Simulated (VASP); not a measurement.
OSZICAR of a VASP run on TiN (rock salt):

**OSZICAR**
```
       N       E                     dE             d eps       ncg     rms          rms(c)
DAV:   1     0.154752432381E+03    0.15475E+03   -0.10076E+04  2880   0.195E+03
DAV:   2    -0.128580062569E+02   -0.16761E+03   -0.16001E+03  3040   0.451E+02
DAV:   3    -0.258713341818E+02   -0.13013E+02   -0.12631E+02  3448   0.120E+02
DAV:   4    -0.264997455067E+02   -0.62841E+00   -0.62748E+00  3952   0.251E+01
DAV:   5    -0.265171139513E+02   -0.17368E-01   -0.17362E-01  3676   0.376E+00    0.216E+01
DAV:   6    -0.217934445048E+02    0.47237E+01   -0.28717E+01  3408   0.745E+01    0.739E+00
DAV:   7    -0.215705413122E+02    0.22290E+00   -0.26642E+00  3284   0.225E+01    0.613E+00
DAV:   8    -0.215957488294E+02   -0.25208E-01   -0.63801E-01  3116   0.115E+01    0.359E+00
DAV:   9    -0.215528268103E+02    0.42922E-01   -0.11452E-01  3140   0.556E+00    0.101E+00
DAV:  10    -0.215512976296E+02    0.15292E-02   -0.50629E-02  3076   0.370E+00    0.586E-01
DAV:  11    -0.215497232867E+02    0.15743E-02   -0.73627E-03  2976   0.148E+00    0.887E-02
DAV:  12    -0.215496897939E+02    0.33493E-04   -0.54468E-04  4468   0.351E-01    0.295E-02
DAV:  13    -0.215496860616E+02    0.37324E-05   -0.65345E-05  3468   0.116E-01    0.618E-03
DAV:  14    -0.215496860838E+02   -0.22221E-07   -0.19757E-06  2628   0.195E-02
   1 F= -.16826861E+02 E0= -.16826932E+02  d E =-.168269E+02
       N       E                     dE             d eps       ncg     rms          rms(c)
DAV:   1    -0.228938748719E+02   -0.13442E+01   -0.56328E+01  2912   0.124E+02    0.158E+01
DAV:   2    -0.210095487452E+02    0.18843E+01   -0.54461E+00  3636   0.439E+01    0.416E+00
DAV:   3    -0.207802431134E+02    0.22931E+00   -0.10641E+00  3424   0.968E+00    0.781E-01
DAV:   4    -0.208055333122E+02   -0.25290E-01   -0.21333E-01  3596   0.517E+00    0.901E-01
DAV:   5    -0.208310686261E+02   -0.25535E-01   -0.33054E-02  4372   0.169E+00    0.548E-01
DAV:   6    -0.208445075520E+02   -0.13439E-01   -0.81804E-03  3252   0.738E-01    0.433E-01
DAV:   7    -0.208555311901E+02   -0.11024E-01   -0.22413E-02  4608   0.107E+00    0.861E-02
DAV:   8    -0.208561775497E+02   -0.64636E-03   -0.94750E-04  3116   0.265E-01    0.178E-02
DAV:   9    -0.208562410543E+02   -0.63505E-04   -0.35255E-04  4428   0.102E-01    0.196E-02
DAV:  10    -0.208562475033E+02   -0.64489E-05   -0.14916E-05  3004   0.410E-02    0.231E-03
DAV:  11    -0.208562477504E+02   -0.24717E-06   -0.17522E-06  2596   0.928E-03
   2 F= -.16659640E+02 E0= -.16659711E+02  d E =0.167221E+00
       N       E                     dE             d eps       ncg     rms          rms(c)
DAV:   1    -0.225758665334E+02   -0.17196E+01   -0.31287E+01  2896   0.101E+02    0.120E+01
DAV:   2    -0.214947386429E+02    0.10811E+01   -0.50561E+00  3084   0.377E+01    0.306E+00
DAV:   3    -0.213700919751E+02    0.12465E+00   -0.89928E-01  3328   0.896E+00    0.104E+00
DAV:   4    -0.213903162218E+02   -0.20224E-01   -0.20173E-01  3284   0.490E+00    0.704E-01
DAV:   5    -0.214222352149E+02   -0.31919E-01   -0.60996E-02  4624   0.189E+00    0.409E-01
DAV:   6    -0.214263206984E+02   -0.40855E-02   -0.34201E-03  3108   0.496E-01    0.280E-01
DAV:   7    -0.214287855635E+02   -0.24649E-02   -0.36671E-03  4228   0.450E-01    0.149E-01
DAV:   8    -0.214292510124E+02   -0.46545E-03   -0.10541E-03  3400   0.317E-01    0.220E-02
DAV:   9    -0.214292783950E+02   -0.27383E-04   -0.11482E-04  3912   0.768E-02    0.231E-02
DAV:  10    -0.214292840552E+02   -0.56602E-05   -0.11327E-05  3416   0.390E-02    0.488E-03
DAV:  11    -0.214292846098E+02   -0.55462E-06   -0.17051E-06  2300   0.129E-02
   3 F= -.16853112E+02 E0= -.16853179E+02  d E =-.262512E-01
       N       E                     dE             d eps       ncg     rms          rms(c)
DAV:   1    -0.214250354339E+02    0.42486E-02   -0.38960E-03  2896   0.107E+00    0.129E-01
DAV:   2    -0.214249005376E+02    0.13490E-03   -0.49275E-04  2992   0.387E-01    0.334E-02
DAV:   3    -0.214248856235E+02    0.14914E-04   -0.95178E-05  3416   0.896E-02    0.945E-03
DAV:   4    -0.214248875383E+02   -0.19148E-05   -0.22618E-05  3464   0.539E-02    0.806E-03
DAV:   5    -0.214248893476E+02   -0.18093E-05   -0.22303E-06  2940   0.147E-02    0.541E-03
DAV:   6    -0.214248911864E+02   -0.18388E-05   -0.26390E-06  2576   0.111E-02    0.382E-03
DAV:   7    -0.214248915839E+02   -0.39741E-06   -0.69450E-07  1692   0.949E-03
   4 F= -.16853141E+02 E0= -.16853208E+02  d E =-.262805E-01
```

Problem. Which electronic solver shows in the log?

Solution. It is blocked Davidson (ALGO = Normal, or the opening steps of other solvers). The INCAR had ALGO = Normal.

Problem. Can the final energy be trusted as converged?

Solution. Self-consistency was reached. It stopped with EDIFF = 1E-6, NELM = 100, NSW = 40 and EDIFFG = -0.02 after 4 ionic steps (LDA (Ceperley-Alder, Perdew-Zunger), plane waves, VASP's LDA PAW potentials (set 64)). Energy and stress use the plane-wave basis of the starting cell.

The compound is TiN in the rock salt structure. This run relaxes it under an external pressure of 45 GPa. Symmetry was kept, so distortions that lower it aren't found. The electron count is odd and the run is not spin-polarised, which forces a metal.
